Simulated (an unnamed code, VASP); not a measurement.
# SnSe2: VASP beside the unnamed code, part 2 of 2

Aim: how closely do two programs agree when they are given the same cell, functional and k mesh? The cell is taken from a series of runs on this material, whose earlier steps may have relaxed, scaled, displaced or heated it; both programs get it as it stands.

VASP 6.6.1 and the unnamed code.

So far: Starting point; VASP: zone-centre phonons, PBE, pair 1.

## (3) the unnamed code: zone-centre phonons, PBE, pair 1

Level of this step: the unnamed code beside VASP: Kohn-Sham DFT, plane waves, PBE (unnamed code).

The unnamed code runs on its PAW soft_1 files.

The same cell, functional, mesh and smearing now go to the unnamed code, which takes its cutoff from its data sets.

The input, input.yaml:

```yaml
crystal:
  lattice:
    - [3.7183109932, 0.0, 0.0]
    - [-1.8591554966, 3.2858691626, 0.0]
    - [0.0, 0.0, 30.46]
  atoms:
    - { symbol: Sn, position: [0.3341824926, 0.6683649851, 0.3282994091] }
    - { symbol: Se, position: [0.666242087, 0.3324841741, 0.3851125614] }
    - { symbol: Se, position: [0.666242087, 0.3324841741, 0.2714862568] }
  periodic: [true, true, false]
kpoints:
  mp_grid: { grid: [12, 12, 1] }
hamiltonian:
  xc: pbe
  pseudopotentials: { kind: paw, paw: { folder: soft_1 } }
scf:
  occupations: { method: gaussian, width: 0.1 }
output:
  eigenvalues: true
phonons:
  method: dfpt
```

Launch:

```
$ dft run input.yaml --threads 4 --pin off --max-ram 16384MiB --backend cpu --events-out ev --progress --plain --runs-dir out
```

Numbers of over 12 decimals in the logs are rounded to 6 here.

The log of the run:

```text
Warning: crystal.symmetry: narrowed to the stabiliser of the run's FFT grids — unitary ops 4 → 2. A phonons.method: dfpt run fills in the rows of the dynamical matrix that it does not solve by its symmetry operations, which is exact only for operations that map its FFT grids onto themselves: filled in by any other, the frequencies could depend on the order in which like atoms are typed, or, by more than the grids' own error, on where the crystal sits among the grids' points. Excluded: 2 operations. The run can therefore solve more perturbations, solve them on more k-points, or both, and cost more. [rest of the remark cut]
Engine: dft, aarch64-unknown-linux-gnu
Pseudopotentials: kind: paw
Pseudopotential: Sn, paw, valence charge 14, recommended cutoff 420 eV (normal), soft_1/Sn.paw
Pseudopotential: Se, paw, valence charge 16, recommended cutoff 420 eV (normal), soft_1/Se.paw
Functional definition: PBE
  parameter kappa = 0.804
  parameter beta = 0.066725
  exchange = pbe_x(kappa = kappa, mu = beta*pi^2/3)
  correlation = pbe_c(beta = beta)
Crystal: 3 atoms, lattice volume = 372.157 Å³
Basis set: ecut = 420 eV, 7309 PW (Γ), exchange–correlation on 54×54×432 points (8 copies of the dense FFT grid, shifted against one another)
Bands: 28, of which v1, the nominal top of the filled ones, is band 23 counted from 1 (22 counted from 0)
Symmetry: 4 space group operations
k-points: 43 of 144 (irreducible under 2 space group operations, time reversal used)
Non-local potential: Sn, projectors of the file, l = 0: 2, l = 1: 2, l = 2: 2, l = 3: 1
Non-local potential: Se, projectors of the file, l = 0: 2, l = 1: 2, l = 2: 3, l = 3: 1
PAW form: soft (Blöchl's): semilocal exchange-correlation on the pseudo side does not see the compensation charge
PAW one-centre angular grid: Sn, 590 points (default); XC on 64 Gauss nodes
PAW one-centre angular grid: Se, 590 points (default); XC on 64 Gauss nodes
Initial density: superposition of atomic densities (neutral atoms: chi_scale 0, normalization atom)
Initial wavefunctions: pseudopotential atomic-orbital guess
Functional: x = pbe(κ = 0.804, μ = 0.219515), c = pbe(β = 0.066725)
iter 1 solved again at ethr=2.90e-3 eV; its pass at ethr=3.10e-3 eV (dr2=1.33e0 eV) is discarded
SCF iter   1: F=—  HF=-16963.060335 eV  |F-HF|=—  |Δ(HF+E_count)|=         —  Δρ=1.42e-2  dr2=1.35e0  ethr=2.90e-3  ⟨swp⟩=1.1  Hψ=9375  notcnv=0
preconditioner: auto → Resta (q_TF=auto, 1.926 Å⁻¹)  ε∞=1.6  [insulator: Δε(μ)=0.251 eV  Ē_g=9.624 eV  σ=0.100 eV  W_gap=0.92  n_scr=24 (ndim 8)  ℏωp=7.7 eV  f_vac=0.761  D(μ)=0.06/eV (n_scr^D=0)  ε∞_Penn≈1.6  vacuum switching on, ρ_ref=6.7e-3 e/Å³]
SCF iter   2: F=—  HF=-16962.724123 eV  |F-HF|=—  |Δ(HF+E_count)|=   3.36e-1  Δρ=6.07e-3  dr2=2.15e-1  ethr=2.90e-3  ⟨swp⟩=4.1  Hψ=2287  notcnv=0
preconditioner: auto → LDOS  [metal: Δε(μ)=0.056 eV  Ē_g=9.359 eV  σ=0.100 eV  W_gap=0.29  n_scr=24 (ndim 8)  ℏωp=7.7 eV  f_vac=0.763  D(μ)=0.82/eV (n_scr^D=6)  β→1.0]
SCF iter   3: F=—  HF=-16962.701154 eV  |F-HF|=—  |Δ(HF+E_count)|=   2.30e-2  Δρ=2.65e-3  dr2=8.35e-2  ethr=4.68e-4  ⟨swp⟩=4.1  Hψ=3181  notcnv=0  defer=33
SCF iter   4: F=—  HF=-16962.685177 eV  |F-HF|=—  |Δ(HF+E_count)|=   1.60e-2  Δρ=6.97e-4  dr2=4.03e-3  ethr=1.82e-4  ⟨swp⟩=3.1  Hψ=1859  notcnv=0  defer=33
SCF iter   5: F=—  HF=-16962.684613 eV  |F-HF|=—  |Δ(HF+E_count)|=   5.64e-4  Δρ=1.48e-4  dr2=5.08e-5  ethr=8.77e-6  ⟨swp⟩=3.1  Hψ=1940  notcnv=0  defer=33
SCF iter   6: F=—  HF=-16962.684638 eV  |F-HF|=—  |Δ(HF+E_count)|=   2.43e-5  Δρ=4.91e-5  dr2=7.14e-6  ethr=1.11e-7  ⟨swp⟩=3.2  Hψ=2554  notcnv=0  defer=33
SCF iter   7: F=—  HF=-16962.684646 eV  |F-HF|=—  |Δ(HF+E_count)|=   8.18e-6  Δρ=6.53e-6  dr2=1.07e-7  ethr=1.55e-8  ⟨swp⟩=3.9  Hψ=2541  notcnv=0  defer=33
SCF iter   8: F=—  HF=-16962.684686 eV  |F-HF|=—  |Δ(HF+E_count)|=   3.97e-5  Δρ=1.48e-6  dr2=5.93e-9  ethr=2.33e-10  ⟨swp⟩=3.8  Hψ=2798  notcnv=0  defer=33
SCF iter   9: F=—  HF=-16962.684686 eV  |F-HF|=—  |Δ(HF+E_count)|=   1.86e-8  Δρ=3.44e-7  dr2=5.30e-10  ethr=1.29e-11  ⟨swp⟩=3.0  Hψ=2081  notcnv=0  defer=33
SCF iter  10: F=—  HF=-16962.684686 eV  |F-HF|=—  |Δ(HF+E_count)|=  1.38e-10  Δρ=8.70e-8  dr2=3.20e-11  ethr=1.15e-12  ⟨swp⟩=3.0  Hψ=2148  notcnv=0  defer=33
SCF iter  11: F=-16962.684686 eV  HF=-16962.684686 eV  |F-HF|=7.64e-11  |Δ(HF+E_count)|=  1.49e-10  Δρ=2.01e-8  dr2=1.25e-12  ethr=1.00e-12  ⟨swp⟩=18.9  Hψ=8282  notcnv=0
SCF 1 converged in 11 iterations: F = -16962.684686 eV  dr2 = 1.25e-12
  greatest PAW one-centre occupation: 1.000 electrons in one spin orbital (limit 2), on the Se atom at site 1 (counted from 0), in its partial waves of l = 2
DFPT response loops at Γ: preconditioner auto → none (partly filled bands, converged f_vac=0.765); β = 0.50; Broyden in place of MSR1
SCF converged after 11 iterations
Free energy (F): -16962.684686 eV
Harris-Foulkes:  -16962.684686 eV  (|F-HF|=7.64e-11)
Internal energy: -16962.680993 eV  (E = F + TS)
E sigma→0 (E₀):  -16962.682840 eV
Entropy (-TS):   -0.003692 eV (-1.231 meV/atom)
Fermi energy:    -5.557360 eV
--- Per-component energies (eV) ---
  E_band       = -1502.779795
  E_kinetic    = 388.653967
  E_local      = -98318.478116  (includes V_loc(G=0)·N_el)
  E_nonlocal   = -563.610110
  E_hartree    = 48976.329245
  E_xc         = -294.603269
  E_vxc        = -259.128251  (∫ρ·V_xc dr)
  E_paw        = -8631.523950  (= ΣΔE_a)
  E_vpaw       = -702.875255  (= ΣTr[D̂ρ^β])
  E_aug_tail   = -0.000442  (compensation charges beyond the density's cutoff)
  E_ewald      = 41480.551682
  E_smearing   = -0.003692  (= −TS)
  E_closure    = 0.000000  (closes the sum)
  Σ components = -16962.684686   (vs F -16962.684686, Δ=0.00e0)
--- Band table (eV; the first three rows and the last of 43) ---
  k-point 0: bands = [... 19 lower, -6.4214, -6.2863, -5.6189, -5.5111, -5.0134, -1.9522 (-1.9522°), -1.4886 (-1.4886°), -1.3148, ... 1 higher]
  k-point 1: bands = [... 19 lower, -7.0930, -6.4187, -6.0352, -5.5647, -4.5357, -1.7928 (-1.7928°), -1.5421 (-1.5421°), -1.1701, ... 1 higher]
  k-point 2: bands = [... 19 lower, -7.5424, -6.7406, -6.7041, -5.7046, -4.1636, -2.2713, -0.8639 (-0.8639°), -0.8595, ... 1 higher]
  k-point 42: bands = [... 19 lower, -9.2771, -9.0719, -7.3775, -6.1456, -4.7059, -2.8184, -0.7040, -0.1632, ... 1 higher]
  ° read free of the cell's end (the report's vacuum.weakly_bound_levels)
--- Phonons (Γ-DFPT): 9 representative perturbations + reference, on 43 of 144 k-points (Σ response iterations 31) ---
  ASR residual: 1.281e-4 → 0.000e0 eV/Å²; symmetrization residual: 1.287e-5 eV/Å²
  The last average, over the group as it would stand without the narrowing to the FFT grids, took up to 3.088e-6 eV/Å² of the zone centre's force constants
  ASR residual per site (eV/Å²): 1.28e-4 2.93e-5 2.67e-5
  Γ frequencies (cm⁻¹): -82.16 -78.95 0.00 0.00 0.00 132.09 134.69 198.48 231.56
  non-analytic LO–TO correction: not included (Born effective charges unavailable; polar crystals: no LO–TO splitting at Γ)
```

It took 2.2 min on 4 threads of Arm Neoverse V1, shared host; peak memory 1.8 GiB.

## (4) Side by side

Known differences besides the potentials themselves: the unnamed code cuts the interaction across the vacuum, VASP repeats the sheet without a dipole correction; the data sets hold 46 valence electrons in the unnamed code (on its PAW soft_1 files) and 26 in VASP; the cutoff is 420 eV in the unnamed code and 500 eV in VASP. Total energies have different zeros and are not compared.

The two programs side by side:

| quantity | unnamed code | VASP | difference |
| --- | --- | --- | --- |
| optical mode 1 (imaginary, printed as negative) (cm⁻¹) | -82.2 | -82.5 | +0.3 |
| optical mode 2 (imaginary, printed as negative) (cm⁻¹) | -79.0 | -79.2 | +0.2 |
| optical mode 3 (cm⁻¹) | 132.1 | 132.7 | -0.45 % |
| optical mode 4 (cm⁻¹) | 134.7 | 135.1 | -0.31 % |
| optical mode 5 (cm⁻¹) | 198.5 | 198.8 | -0.18 % |
| optical mode 6 (cm⁻¹) | 231.6 | 232.0 | -0.18 % |

Modes are paired by rising frequency, not by their patterns, so a pair may set unlike modes beside each other; they are those without the splitting of longitudinal modes. Where the cell holds vacuum, a pressure given here is an average over it and none of the material.

## (5) the unnamed code: zone-centre phonons, PBE, pair 2

Second derivatives magnify differences that forces hide, and they need a tight electronic threshold.

The cell is taken from a series of runs on this material, whose earlier steps may have relaxed, scaled, displaced or heated it; both programs get it as it stands.

input.yaml, the sections that differ from step 3:

```yaml
crystal:
  lattice:
    - [3.794194891, 0.0, 0.0]
    - [-1.8970974455, 3.2201517793, 0.0]
    - [0.0, 0.0, 30.46]
  atoms:
    - { symbol: Sn, position: [0.3324455757, 0.6648911514, 0.3282994091] }
    - { symbol: Se, position: [0.6671105455, 0.3342210909, 0.385112139] }
    - { symbol: Se, position: [0.6671105455, 0.3342210909, 0.2714866792] }
  periodic: [true, true, false]
# kpoints, hamiltonian, scf, output, phonons: as in step 3
```

The log of the run:

```text
[...]
Crystal: 3 atoms, lattice volume = 372.157 Å³
Basis set: ecut = 420 eV, 7321 PW (Γ), exchange–correlation on 54×54×432 points (8 copies of the dense FFT grid, shifted against one another)
Bands: 28, of which v1, the nominal top of the filled ones, is band 23 counted from 1 (22 counted from 0)
Symmetry: 4 space group operations
[...]
k-point 42: bands = [... 19 lower, -9.2334, -9.0943, -7.3945, -6.1707, -4.6428, -2.7856, -0.5095, -0.0212, ... 1 higher]
  ° read free of the cell's end (the report's vacuum.weakly_bound_levels)
[...]
ASR residual: 1.325e-4 → 0.000e0 eV/Å²; symmetrization residual: 1.735e-5 eV/Å²
[...]
ASR residual per site (eV/Å²): 1.32e-4 3.23e-5 2.34e-5
  Γ frequencies (cm⁻¹): -82.07 -79.07 0.00 0.00 0.00 131.85 134.83 198.18 231.53
[...]
[key lines of the parts left out:]
SCF converged after 11 iterations
Free energy (F): -16962.684758 eV
Fermi energy:    -5.558377 eV
```

Run time: 2.3 min. Hardware: 4 threads of Arm Neoverse V1, shared host; peak memory 1.8 GiB.

## (6) VASP: zone-centre phonons, PBE, pair 2

The same cell, functional, mesh and smearing now go to VASP, with its own data sets.

The input, INCAR:

```
SYSTEM = SnSe2
PREC = Accurate
ENCUT = 500
EDIFF = 1E-08
NELM = 120
ISMEAR = 0
SIGMA = 0.1
LREAL = .FALSE.
ALGO = Normal
GGA = PE
NBANDS = 19
LORBIT = 11
LWAVE = .FALSE.
LCHARG = .FALSE.
ISIF = 2
IBRION = 8
LASPH = .TRUE.
GGA_COMPAT = .FALSE.
NELMDL = -8
KPAR = 2
```

The input, POSCAR:

```
SnSe2
1.0
    3.7941948910      0.0000000000      0.0000000000
   -1.8970974455      3.2201517793      0.0000000000
    0.0000000000      0.0000000000     30.4600000000
Sn Se
1 2
Direct
    0.3324455757      0.6648911514      0.3282994091
    0.6671105454      0.3342210909      0.3851121390
    0.6671105454      0.3342210909      0.2714866792
```

The input, KPOINTS:

```
Automatic mesh
0
Gamma
12 12 1
0 0 0
```

The projector-augmented-wave data sets are Sn_d and Se (PBE family, release 64).

Launch:

```
$ mpirun -np 2 vasp_std
```

The log of the run:

```text
[... set-up lines as in an earlier step ...]
 entering main loop
       N       E                     dE             d eps       ncg     rms          rms(c)
DAV:   1     0.175362311284E+03    0.17536E+03   -0.10190E+04  1970   0.989E+02
DAV:   2     0.949205078967E+01   -0.16587E+03   -0.16203E+03  2225   0.216E+02
DAV:   3    -0.108505383573E+02   -0.20343E+02   -0.20170E+02  2089   0.865E+01
DAV:   4    -0.114202828692E+02   -0.56974E+00   -0.56768E+00  2175   0.176E+01
[...]
DAV:  26    -0.110656177503E+02   -0.11040E-06    0.89084E-10  1729   0.993E-05    0.502E-05
DAV:  27    -0.110656178131E+02   -0.62767E-07    0.11613E-09  1471   0.667E-05    0.489E-05
DAV:  28    -0.110656178216E+02   -0.84988E-08    0.17251E-09  1529   0.327E-05
   1 F= -.11065618E+02 E0= -.11063679E+02  d E =-.387680E-02
 Linear response reoptimize wavefunctions to high precision
DAV:   1    -0.110656178257E+02   -0.41205E-08    0.17481E-09  1637   0.239E-05
DAV:   2    -0.110656178257E+02    0.36380E-11    0.17686E-09  1175   0.984E-06
[...]
RMM:  12    -0.783005535438E-01   -0.15280E-07    0.72147E-08  3486   0.176E-05    0.241E-06
RMM:  13    -0.783005640131E-01   -0.10469E-07    0.86242E-09  3473   0.819E-06    0.184E-06
RMM:  14    -0.783005644949E-01   -0.48173E-09   -0.29655E-09  3126   0.132E-05    0.139E-06
 first order change of Fermi-energy   0.30526E-01
 force on displaced ion       2 direction 2 :   0.000  -0.223  -0.026
 Linear response progress:
  Degree of freedom:   6/  6
       N       E                     dE             d eps       ncg     rms          rms(c)
RMM:   1    -0.117934497227E+00   -0.11793E+00    0.58024E-02  3582   0.146E+00
RMM:   2    -0.115424131834E+00    0.25104E-02   -0.32787E-03  2975   0.283E-01    0.975E-02
RMM:   3    -0.115250391580E+00    0.17374E-03   -0.31173E-04  3177   0.945E-02    0.486E-02
RMM:   4    -0.115198784982E+00    0.51607E-04   -0.77415E-05  3175   0.428E-02    0.288E-02
[...]
RMM:  16    -0.115225302487E+00   -0.26830E-07    0.14676E-07  3355   0.294E-05    0.331E-06
RMM:  17    -0.115225326975E+00   -0.24487E-07   -0.64135E-10  3334   0.262E-05    0.276E-06
RMM:  18    -0.115225324352E+00    0.26228E-08   -0.98325E-09  3275   0.166E-05    0.130E-06
 first order change of Fermi-energy   0.21885E+00
 force on displaced ion       2 direction 3 :   0.000  -0.032  -9.072
 Linear response finished
```

Parts of OUTCAR (step 6):

```text
  Total        0.3690230      1.1227778      0.0420926      0.0000000      0.0000000      0.0000000
  in kB        1.5886862      4.8336871      0.1812134      0.0000000      0.0000000      0.0000000
  external PRESSURE =       2.2011956 kB  Pullay stress =       0.0000000 kB

 POSITION                                       TOTAL-FORCE (eV/Angst)
 -----------------------------------------------------------------------------------
      0.00000      2.14105     10.00000         0.000000     -0.000577      0.000000
      1.89710      1.07624     11.73052        -0.000000      0.000289      0.015909
      1.89710      1.07624      8.26948        -0.000000      0.000289     -0.015909
 -----------------------------------------------------------------------------------
    total drift:                                0.000001      0.000016      0.000089

[... 1 part as in an earlier step ...]

[... 1 further part left out ...]
```

## (7) Differences

What differs besides the data sets and the points named for the pairs above, as far as they apply: the data sets hold 46 valence electrons in the unnamed code (on its PAW soft_1 files) and 26 in VASP. Total energies have different zeros and are not compared.

Both answers:

| quantity | unnamed code | VASP | difference |
| --- | --- | --- | --- |
| optical mode 1 (imaginary, printed as negative) (cm⁻¹) | -82.1 | -82.4 | +0.3 |
| optical mode 2 (imaginary, printed as negative) (cm⁻¹) | -79.1 | -79.3 | +0.3 |
| optical mode 3 (cm⁻¹) | 131.8 | 132.6 | -0.57 % |
| optical mode 4 (cm⁻¹) | 134.8 | 135.2 | -0.28 % |
| optical mode 5 (cm⁻¹) | 198.2 | 198.5 | -0.18 % |
| optical mode 6 (cm⁻¹) | 231.5 | 231.9 | -0.17 % |

Modes are paired by rising frequency, not by their patterns, so a pair may set unlike modes beside each other; they are those without the splitting of longitudinal modes. Where the cell holds vacuum, a pressure given here is an average over it and none of the material.

## (8) Summary of results

```yaml
r_m_s_difference_of_the_optical_zone_centre_modes_each_program_s_sorted_by_frequency_zone_centre_phonons_pbe_pair_1: 0.40 cm⁻¹
r_m_s_difference_of_the_optical_zone_centre_modes_each_program_s_sorted_by_frequency_zone_centre_phonons_pbe_pair_2: 0.44 cm⁻¹
difference_in_optical_mode_3_zone_centre_phonons_pbe_pair_2: -0.6 %
```

In words: The r.m.s. difference of the optical zone-centre modes, each program's sorted by frequency is 0.40 cm⁻¹ (zone-centre phonons, PBE, pair 1). The data sets hold unlike numbers of valence electrons (46 in the unnamed code and 26 in VASP), so part of the differences may come from the potentials. Among the rows given in per cent, the largest difference of the zone-centre phonons, PBE, pair 2 pair is in optical mode 3, -0.6 %. How closely two codes agree says nothing of how well the functional describes the real material.

[Lines on the potential files, build, host, timing and source positions are cut from VASP's logs without a mark.]

[Logs are printed without paths, hosts, clocks, repeated set-up lines and the standing remarks that a program may print on its own settings, such as how far it seeks lower states.]

[Hosts, paths, dates, database ids (printed as entryN), source tags and the programs' standing remarks are cut or masked in the printed files.]

[VASP runs that did not converge can be left out without a line of their own.]
